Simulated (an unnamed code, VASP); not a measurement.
# Al36O53 (amorphous Al2O3 at 2.62 g/cm^3): VASP beside the unnamed code, part 2 of 3

One calculation is typed for both programs; each brings its own data sets. How far apart do they land? The structure shown is the start of the unnamed-code relaxation below; VASP solves that cell, so the two are compared at the walk's first step.

VASP 6.6.1 and the unnamed code.

So far: Set-up; the unnamed code: relaxation, PBE.

### Step 3. VASP: single point, PBE, start cell, pair 1

Level of this step: PBE; plane waves and PAW (Al, O) (VASP).

The same cell, functional, mesh and smearing now go to VASP, with its own data sets.

Lines of VASP's logs that name or quote its potential files are left out.

Contents of INCAR:

```
SYSTEM = Al36O53
PREC = Accurate
ENCUT = 520
EDIFF = 1E-06
NELM = 120
ISMEAR = -1
SIGMA = 0.025
LREAL = Auto
ALGO = Normal
GGA = PE
NBANDS = 280
LORBIT = 11
LWAVE = .FALSE.
LCHARG = .FALSE.
ISIF = 2
LASPH = .TRUE.
GGA_COMPAT = .FALSE.
EFERMI = MIDGAP
NCORE = 2
```

Contents of POSCAR:

```
Al36O53
1.0
   10.5128000000      0.0000000000      0.0000000000
    0.0000000000     10.5128000000      0.0000000000
    0.0000000000      0.0000000000     10.5128000000
Al O
36 53
Direct
    0.2242884864      0.5241800472      0.6293375694
    0.4157883723      0.8848927022      0.3854729473
    0.6621166578      0.5600506050      0.2565063542
    0.4700745758      0.4396735408      0.4668784720
    0.7373392436      0.5486644852      0.5384198311
    0.1601571418      0.9463606270      0.5686496461
    0.4679153032      0.7205121376      0.1275397611
    0.5259112701      0.1720283844      0.3391389544
    0.1503215128      0.4788163001      0.0855433376
    0.0720359942      0.7377863176      0.7545183015
    0.2651434442      0.6227931664      0.3364279735
    0.9721577506      0.4026995662      0.5160375923
    0.1511871243      0.9993246328      0.8795658626
    0.0613632905      0.1646754433      0.3962122365
    0.7437504756      0.4130583669      0.0300776197
    0.7667510083      0.1061753291      0.3009379043
    0.7233753139      0.8182025721      0.4537230804
    0.2985408264      0.3201145271      0.2522258580
    0.3902385663      0.1453561373      0.9907636405
    0.6658739822      0.1711532608      0.0509854653
    0.5810155239      0.9028612739      0.9305608401
    0.0156380793      0.6801518149      0.4839243589
    0.6883513431      0.2658663724      0.5815006468
    0.4577847957      0.8464062857      0.6315729397
    0.8697112092      0.9639391979      0.9936077924
    0.6908720798      0.0052412297      0.7192279887
    0.9829541131      0.2384997337      0.9662126170
    0.2413343733      0.6610417776      0.9303135226
    0.5395137356      0.6284339091      0.7829598204
    0.4344703599      0.3981527281      0.9873963169
    0.4256905867      0.3515238566      0.7376531466
    0.9208108211      0.6667586181      0.9842477741
    0.7601114831      0.7503804885      0.7526634198
    0.9217905791      0.3590955787      0.2375960734
    0.1373563656      0.2343999696      0.6960657484
    0.7384997337      0.8546058139      0.1852123126
    0.8180884255      0.2550604977      0.0056312305
    0.1247241458      0.6984533141      0.3656399817
    0.2678068640      0.0437086219      0.9799197169
    0.1623544631      0.0593086523      0.7099060193
    0.8149969561      0.5439274028      0.9683338407
    0.3798702534      0.7465375542      0.2828076250
    0.0496918043      0.2577429419      0.5493969257
    0.4824975268      0.4809565482      0.8324899171
    0.2843961647      0.4916197397      0.9842097253
    0.1460410167      0.8318716232      0.8690929153
    0.2673407655      0.3607887528      0.6675100829
    0.5883779773      0.8414313979      0.0980614109
    0.0689064759      0.8013183928      0.6012384902
    0.3226923370      0.8992180960      0.5358990944
    0.6148219314      0.5187295487      0.4208013089
    0.3761224412      0.7365972909      0.9904021764
    0.1747393653      0.2339624077      0.3052659615
    0.5514896127      0.8345826041      0.4834963093
    0.5972528727      0.3361140705      0.0094741648
    0.0838216270      0.6232782893      0.0214215052
    0.7178487178      0.1640571494      0.7035042995
    0.4389220759      0.0349383609      0.3267064911
    0.5321322578      0.3522087360      0.6030077620
    0.7112852903      0.7188284758      0.2890286127
    0.6387070999      0.1857259721      0.2164218857
    0.1899874439      0.6154592497      0.7688341831
    0.9099764097      0.1996613652      0.3090898714
    0.8700916977      0.8085096264      0.0683547675
    0.0797313751      0.0123373411      0.4454094057
    0.9153983715      0.7208926261      0.8157389088
    0.8056844989      0.3951278442      0.5647591507
    0.0299159120      0.3547199604      0.0965679933
    0.3285328362      0.5382771479      0.4833726505
    0.5300585952      0.9476733125      0.7497812191
    0.9721767750      0.4528764934      0.3609028993
    0.6290617152      0.7452629176      0.8657636405
    0.5442603303      0.0691442813      0.9850563123
    0.4336523096      0.3163191538      0.3591336276
    0.8422874971      0.6777452249      0.4934460848
    0.7548417168      0.8724031657      0.6279107374
    0.7669317404      0.9406437866      0.3416977399
    0.7509512214      0.9527242980      0.8726599954
    0.0593562134      0.5368122670      0.5783425919
    0.6823205996      0.6110075337      0.6815025493
    0.6643995891      0.1727608249      0.4438969637
    0.4237691195      0.6966935545      0.6891693935
    0.0594323111      0.2853283616      0.8301594247
    0.0016265885      0.0607545088      0.9529525911
    0.3983905334      0.2581995282      0.8671238871
    0.7716212617      0.4381420744      0.1996233163
    0.2426660833      0.4857411917      0.2335153337
    0.3698253558      0.2760634655      0.1055665474
    0.5337968952      0.5657198843      0.1493798037
```

Contents of KPOINTS:

```
Automatic mesh
0
Gamma
1 1 1
0 0 0
```

Potentials, in the order of the species: Al and O (PBE family, release 64).

Command:

```sh
mpirun -np 8 vasp_gam
```

Numbers of over 12 decimals in the logs are rounded to 6 here.

Output:

```text
[banner, memory and clock lines left out]
running    8 mpi-ranks, on    1 nodes
[...]
LDA part: xc-table for (Slater+PW92), standard interpolation
 POSCAR, INCAR and KPOINTS ok, starting setup
[...]
entering main loop
       N       E                     dE             d eps       ncg     rms          rms(c)
DAV:   1     0.367919123512E+04    0.36792E+04   -0.24276E+05   568   0.147E+03
DAV:   2    -0.393992453382E+03   -0.40732E+04   -0.39252E+04   712   0.348E+02
DAV:   3    -0.741557931959E+03   -0.34757E+03   -0.34503E+03   664   0.108E+02
DAV:   4    -0.748333485716E+03   -0.67756E+01   -0.67504E+01   664   0.166E+01
[...]
DAV:  16    -0.648291245587E+03    0.79358E-05   -0.87177E-05   608   0.299E-02    0.125E-02
DAV:  17    -0.648291244347E+03    0.12402E-05   -0.28147E-05   680   0.141E-02    0.887E-03
DAV:  18    -0.648291244295E+03    0.51532E-07   -0.90011E-06   664   0.727E-03
   1 F= -.64829124E+03 E0= -.64829124E+03  d E =-.410534E-16
```

From OUTCAR (step 3):

```text
  Total      -24.1013118    -23.8210495     -5.5954433      2.3653545    -14.4336429      7.6912665
  in kB      -33.2350286    -32.8485547     -7.7159584      3.2617571    -19.9035861     10.6060394
  external PRESSURE =     -24.5998472 kB  Pullay stress =       0.0000000 kB

 POSITION                                       TOTAL-FORCE (eV/Angst)
 -----------------------------------------------------------------------------------
      2.35790      5.51060      6.61610        -0.009118      0.006633      0.032569
      4.37110      9.30270      4.05240        -0.050801     -0.056467      0.023925
      6.96070      5.88770      2.69660         0.010456     -0.016936      0.019085
      4.94180      4.62220      4.90820        -0.022823      0.050985      0.047302
      7.75150      5.76800      5.66030         0.019502      0.024057      0.028796
      1.68370      9.94890      5.97810         0.000150     -0.018358      0.047317
      4.91910      7.57460      1.34080        -0.089202     -0.035826      0.031595
      5.52880      1.80850      3.56530        -0.295468     -0.045400      0.291865
      1.58030      5.03370      0.89930        -0.026006      0.007664     -0.016712
      0.75730      7.75620      7.93210        -0.025252     -0.017263      0.006985
      2.78740      6.54730      3.53680         0.009646     -0.012123     -0.001433
     10.22010      4.23350      5.42500         0.014929      0.014051      0.069924
[...]
9.14310     10.13370     10.44560        -0.770250      0.631155      0.887026
[...]
-----------------------------------------------------------------------------------
    total drift:                               -0.009492      0.027473     -0.035182

  FREE ENERGIE OF THE ION-ELECTRON SYSTEM (eV)
  ---------------------------------------------------
  free  energy   TOTEN  =      -648.2912442953 eV

  energy  without entropy=     -648.2912442953  energy(sigma->0) =     -648.29124430

[... 3 further parts left out ...]
[key lines of the parts left out:]
E-fermi :   4.8299
```

The run ends at a pressure of -2.46 GPa, with forces up to 1.3 eV/Å.

### Step 4. Comparison

Known differences besides the potentials themselves: the cutoff is 420 eV in the unnamed code and 520 eV in VASP (PREC = Accurate, projectors in real space). Total energies have different zeros and are not compared.

Forces on 10 of the 89 atoms, those with the largest forces and the largest differences (eV/Å; atoms numbered as in POSCAR):

| atom | unnamed code x, y, z | VASP x, y, z |
| --- | --- | --- |
| Al8 | -0.288, -0.070, 0.301 | -0.295, -0.045, 0.292 |
| Al12 | 0.020, 0.015, 0.030 | 0.015, 0.014, 0.070 |
| Al16 | 0.126, 0.253, 0.848 | 0.134, 0.247, 0.858 |
| Al20 | -0.162, 0.336, -0.704 | -0.158, 0.340, -0.710 |
| Al22 | 0.005, 0.007, 0.029 | -0.030, 0.016, 0.050 |
| Al25 | -0.761, 0.620, 0.880 | -0.770, 0.631, 0.887 |
| Al29 | -0.002, -0.008, -0.012 | 0.013, -0.043, 0.007 |
| Al36 | 0.095, -0.480, -0.112 | 0.109, -0.468, -0.117 |
| O61 | 0.765, -0.632, -0.612 | 0.768, -0.639, -0.624 |
| O77 | 0.096, 0.479, -0.549 | 0.090, 0.479, -0.557 |

The forces differ by 11 meV/Å r.m.s., which is 7.5 % of the r.m.s. force of 0.153 eV/Å (both taken over all components).

### Step 5. The unnamed code: relaxation, PBE

The two programs are compared at the cell with which this relaxation starts, whose forces are those of its first step.

The structure compared here is the start of the unnamed-code relaxation; VASP solves that cell, so the two are compared at the walk's first step.

Contents of input.yaml:

```yaml
crystal:
  lattice:
    - [10.5128, 0.0, 0.0]
    - [0.0, 10.5128, 0.0]
    - [0.0, 0.0, 10.5128]
  atoms:
    - { symbol: Al, position: [0.22429, 0.52418, 0.62934] }
    - { symbol: Al, position: [0.41579, 0.88489, 0.38547] }
    - { symbol: Al, position: [0.66212, 0.56005, 0.25651] }
    - { symbol: Al, position: [0.47007, 0.43967, 0.46688] }
    - { symbol: Al, position: [0.73734, 0.54866, 0.53842] }
    - { symbol: Al, position: [0.16016, 0.94636, 0.56865] }
    - { symbol: Al, position: [0.46792, 0.72051, 0.12754] }
    - { symbol: Al, position: [0.52591, 0.17203, 0.33914] }
    - { symbol: Al, position: [0.15032, 0.47882, 0.08554] }
    - { symbol: Al, position: [0.07204, 0.73779, 0.75452] }
    - { symbol: Al, position: [0.26514, 0.62279, 0.33643] }
    - { symbol: Al, position: [0.97216, 0.4027, 0.51604] }
    - { symbol: Al, position: [0.15119, 0.99932, 0.87957] }
    - { symbol: Al, position: [0.06136, 0.16468, 0.39621] }
    - { symbol: Al, position: [0.74375, 0.41306, 0.03008] }
    - { symbol: Al, position: [0.76675, 0.10618, 0.30094] }
    - { symbol: Al, position: [0.72338, 0.8182, 0.45372] }
    - { symbol: Al, position: [0.29854, 0.32011, 0.25223] }
    - { symbol: Al, position: [0.39024, 0.14536, 0.99076] }
    - { symbol: Al, position: [0.66587, 0.17115, 0.05099] }
    - { symbol: Al, position: [0.58102, 0.90286, 0.93056] }
    - { symbol: Al, position: [0.01564, 0.68015, 0.48392] }
    - { symbol: Al, position: [0.68835, 0.26587, 0.5815] }
    - { symbol: Al, position: [0.45778, 0.84641, 0.63157] }
    - { symbol: Al, position: [0.86971, 0.96394, 0.99361] }
    - { symbol: Al, position: [0.69087, 0.00524, 0.71923] }
    - { symbol: Al, position: [0.98295, 0.2385, 0.96621] }
    - { symbol: Al, position: [0.24133, 0.66104, 0.93031] }
    - { symbol: Al, position: [0.53951, 0.62843, 0.78296] }
    - { symbol: Al, position: [0.43447, 0.39815, 0.9874] }
    - { symbol: Al, position: [0.42569, 0.35152, 0.73765] }
    - { symbol: Al, position: [0.92081, 0.66676, 0.98425] }
    - { symbol: Al, position: [0.76011, 0.75038, 0.75266] }
    - { symbol: Al, position: [0.92179, 0.3591, 0.2376] }
    - { symbol: Al, position: [0.13736, 0.2344, 0.69607] }
    - { symbol: Al, position: [0.7385, 0.85461, 0.18521] }
    - { symbol: O, position: [0.81809, 0.25506, 0.00563] }
    - { symbol: O, position: [0.12472, 0.69845, 0.36564] }
    - { symbol: O, position: [0.26781, 0.04371, 0.97992] }
    - { symbol: O, position: [0.16235, 0.05931, 0.70991] }
    - { symbol: O, position: [0.815, 0.54393, 0.96833] }
    - { symbol: O, position: [0.37987, 0.74654, 0.28281] }
    - { symbol: O, position: [0.04969, 0.25774, 0.5494] }
    - { symbol: O, position: [0.4825, 0.48096, 0.83249] }
    - { symbol: O, position: [0.2844, 0.49162, 0.98421] }
    - { symbol: O, position: [0.14604, 0.83187, 0.86909] }
    - { symbol: O, position: [0.26734, 0.36079, 0.66751] }
    - { symbol: O, position: [0.58838, 0.84143, 0.09806] }
    - { symbol: O, position: [0.06891, 0.80132, 0.60124] }
    - { symbol: O, position: [0.32269, 0.89922, 0.5359] }
    - { symbol: O, position: [0.61482, 0.51873, 0.4208] }
    - { symbol: O, position: [0.37612, 0.7366, 0.9904] }
    - { symbol: O, position: [0.17474, 0.23396, 0.30527] }
    - { symbol: O, position: [0.55149, 0.83458, 0.4835] }
    - { symbol: O, position: [0.7787, 0.02882, 0.11958] }
    - { symbol: O, position: [0.59725, 0.33611, 0.00947] }
    - { symbol: O, position: [0.08382, 0.62328, 0.02142] }
    - { symbol: O, position: [0.71785, 0.16406, 0.7035] }
    - { symbol: O, position: [0.43892, 0.03494, 0.32671] }
    - { symbol: O, position: [0.53213, 0.35221, 0.60301] }
    - { symbol: O, position: [0.71129, 0.71883, 0.28903] }
    - { symbol: O, position: [0.63871, 0.18573, 0.21642] }
    - { symbol: O, position: [0.18999, 0.61546, 0.76883] }
    - { symbol: O, position: [0.90998, 0.19966, 0.30909] }
    - { symbol: O, position: [0.87009, 0.80851, 0.06835] }
    - { symbol: O, position: [0.07973, 0.01234, 0.44541] }
    - { symbol: O, position: [0.9154, 0.72089, 0.81574] }
    - { symbol: O, position: [0.80568, 0.39513, 0.56476] }
    - { symbol: O, position: [0.02992, 0.35472, 0.09657] }
    - { symbol: O, position: [0.32853, 0.53828, 0.48337] }
    - { symbol: O, position: [0.53006, 0.94767, 0.74978] }
    - { symbol: O, position: [0.97218, 0.45288, 0.3609] }
    - { symbol: O, position: [0.54426, 0.06914, 0.98506] }
    - { symbol: O, position: [0.43365, 0.31632, 0.35913] }
    - { symbol: O, position: [0.84229, 0.67775, 0.49345] }
    - { symbol: O, position: [0.75484, 0.8724, 0.62791] }
    - { symbol: O, position: [0.76693, 0.94064, 0.3417] }
    - { symbol: O, position: [0.75095, 0.95272, 0.87266] }
    - { symbol: O, position: [0.05936, 0.53681, 0.57834] }
    - { symbol: O, position: [0.68232, 0.61101, 0.6815] }
    - { symbol: O, position: [0.6644, 0.17276, 0.4439] }
    - { symbol: O, position: [0.42377, 0.69669, 0.68917] }
    - { symbol: O, position: [0.05943, 0.28533, 0.83016] }
    - { symbol: O, position: [0.00163, 0.06075, 0.95295] }
    - { symbol: O, position: [0.39839, 0.2582, 0.86712] }
    - { symbol: O, position: [0.77162, 0.43814, 0.19962] }
    - { symbol: O, position: [0.24267, 0.48574, 0.23352] }
    - { symbol: O, position: [0.36983, 0.27606, 0.10557] }
    - { symbol: O, position: [0.5338, 0.56572, 0.14938] }
kpoints:
  mp_grid: { grid: [1, 1, 1] }
hamiltonian:
  xc: pbe
scf:
  occupations: { method: fermi_dirac, width: 0.025 }
output:
  forces: true
  eigenvalues: true
relax:
  f_tol: 0.05
  max_steps: 90
```

Command:

```sh
dft run input.yaml --threads 4 --pin off --max-ram 8192MiB --backend cpu --events-out ev --progress --plain --runs-dir out
```

Output:

```text
[...]
Crystal: 89 atoms, lattice volume = 1161.864 Å³
Basis set: ecut = 420 eV, 22743 PW (Γ), exchange–correlation on 144×144×144 points (8 copies of the dense FFT grid, shifted against one another)
Bands: 302, of which v1, the nominal top of the filled ones, is band 213 counted from 1 (212 counted from 0)
Symmetry: 1 space group operations
[...]
k-points: 1
[...]
SCF iter   1: F=—  HF=-49541.695388 eV  |F-HF|=—  |Δ(HF+E_count)|=         —  Δρ=2.76e-3  dr2=1.99e-1  ethr=1.77e-3  ⟨swp⟩=6.0  Hψ=1354  notcnv=0  defer=40
[...]
- { symbol: O, position: [0.123468, 0.699523, 0.364876] }
    - { symbol: O, position: [0.266856, 0.047998, 0.978503] }
    - { symbol: O, position: [0.165245, 0.060252, 0.708600] }
    - { symbol: O, position: [0.809595, 0.544016, 0.968321] }
    - { symbol: O, position: [0.378638, 0.746137, 0.278906] }
    - { symbol: O, position: [0.050892, 0.260030, 0.551903] }
    - { symbol: O, position: [0.489155, 0.486884, 0.840522] }
[...]
- { symbol: O, position: [0.771980, 0.437198, 0.200692] }
    - { symbol: O, position: [0.241644, 0.485362, 0.233443] }
    - { symbol: O, position: [0.371189, 0.276036, 0.107702] }
    - { symbol: O, position: [0.533016, 0.561483, 0.150130] }
```

Wall time 54 s (4 threads of AMD EPYC 9B45 (Zen 5), shared host); peak memory 1.3 GiB.

### Step 6. VASP: single point, PBE, start cell, pair 2

The same cell, functional, mesh and smearing now go to VASP, with its own data sets.

INCAR is that of step 3.

Edit POSCAR of step 3 so:

```diff
@@ -62,2 +62,3 @@
     0.5514896127      0.8345826041      0.4834963093
+    0.7786983487      0.0288220075      0.1195780382
     0.5972528727      0.3361140705      0.0094741648
@@ -79,3 +80,2 @@
     0.9721767750      0.4528764934      0.3609028993
-    0.6290617152      0.7452629176      0.8657636405
     0.5442603303      0.0691442813      0.9850563123
```

KPOINTS is that of step 3.

Command:

```sh
mpirun -np 8 vasp_gam
```

Output:

```text
[... set-up lines as in an earlier step ...]
 entering main loop
       N       E                     dE             d eps       ncg     rms          rms(c)
DAV:   1     0.369219393557E+04    0.36922E+04   -0.24264E+05   560   0.147E+03
DAV:   2    -0.387290875525E+03   -0.40795E+04   -0.39264E+04   704   0.348E+02
DAV:   3    -0.741420361329E+03   -0.35413E+03   -0.35157E+03   664   0.110E+02
DAV:   4    -0.748360381056E+03   -0.69400E+01   -0.69153E+01   672   0.168E+01
[...]
DAV:  16    -0.648388262698E+03    0.39345E-05   -0.90206E-05   640   0.314E-02    0.139E-02
DAV:  17    -0.648388261714E+03    0.98399E-06   -0.35440E-05   672   0.150E-02    0.769E-03
DAV:  18    -0.648388261753E+03   -0.38755E-07   -0.49950E-06   608   0.492E-03
   1 F= -.64838826E+03 E0= -.64838826E+03  d E =-.959437E-17
```

Parts of OUTCAR (step 6):

```text
  Total      -23.9845997    -25.8547362     -6.4159729      1.1603965    -14.2449304      6.4508838
  in kB      -33.0740859    -35.6529513     -8.8474456      1.6001540    -19.6433569      8.8955866
  external PRESSURE =     -25.8581609 kB  Pullay stress =       0.0000000 kB

 POSITION                                       TOTAL-FORCE (eV/Angst)
 -----------------------------------------------------------------------------------
      2.35790      5.51060      6.61610         0.010797     -0.016091      0.008989
      4.37110      9.30270      4.05240        -0.030535      0.009045      0.019544
      6.96070      5.88770      2.69660         0.021102     -0.076040      0.059335
      4.94180      4.62220      4.90820        -0.023620      0.002059      0.015822
      7.75150      5.76800      5.66030         0.096497     -0.106443     -0.220482
      1.68370      9.94890      5.97810        -0.006958     -0.008313      0.018682
      4.91910      7.57460      1.34080        -0.129055     -0.127891      0.064578
      5.52880      1.80850      3.56530        -0.009288      0.045627      0.018876
      1.58030      5.03370      0.89930        -0.010834     -0.016507      0.013908
      0.75730      7.75620      7.93210         0.038045     -0.029762     -0.043927
      2.78740      6.54730      3.53680         0.010285     -0.042624      0.007431
     10.22010      4.23350      5.42500         0.009263     -0.005103      0.042793
[...]
9.14310     10.13370     10.44560         0.210864      0.066962      0.113915
[...]
-----------------------------------------------------------------------------------
    total drift:                               -0.009320      0.022353     -0.034975

  FREE ENERGIE OF THE ION-ELECTRON SYSTEM (eV)
  ---------------------------------------------------
  free  energy   TOTEN  =      -648.3882617525 eV

  energy  without entropy=     -648.3882617525  energy(sigma->0) =     -648.38826175

[... 2 parts as in an earlier step ...]

[... 1 further part left out ...]
[key lines of the parts left out:]
E-fermi :   4.8550
```

The run ends at a pressure of -2.59 GPa, with forces up to 1.1 eV/Å.

### Step 7. Comparison

Forces on 9 of the 89 atoms, those with the largest forces and the largest differences (eV/Å; atoms numbered as in POSCAR):

| atom | unnamed code x, y, z | VASP x, y, z |
| --- | --- | --- |
| Al5 | 0.100, -0.112, -0.214 | 0.096, -0.106, -0.220 |
| Al12 | 0.014, -0.004, 0.003 | 0.009, -0.005, 0.043 |
| Al21 | -0.289, 0.070, -0.228 | -0.301, 0.073, -0.227 |
| Al22 | 0.012, -0.001, 0.016 | -0.024, 0.009, 0.038 |
| Al29 | 0.480, 0.787, 0.498 | 0.506, 0.768, 0.521 |
| Al33 | -0.419, 0.039, 0.147 | -0.413, 0.033, 0.159 |
| O48 | 0.128, -0.181, -0.480 | 0.129, -0.196, -0.478 |
| O78 | -0.287, -0.391, 0.064 | -0.283, -0.395, 0.057 |
| O80 | -0.092, 0.065, 0.274 | -0.101, 0.072, 0.279 |

The forces differ by 11 meV/Å r.m.s., which is 11.2 % of the r.m.s. force of 0.100 eV/Å (both taken over all components).

[end of part 2 of 3]

[Lines on the potential files, build, host, timing and source positions are cut from VASP's logs without a mark.]

[Logs are printed without paths, hosts, clocks, repeated set-up lines and the standing remarks that a program may print on its own settings, such as how far it seeks lower states.]

[Hosts, paths, dates, database ids (printed as entryN), source tags and the programs' standing remarks are cut or masked in the printed files.]

[VASP runs that did not converge can be left out without a line of their own.]
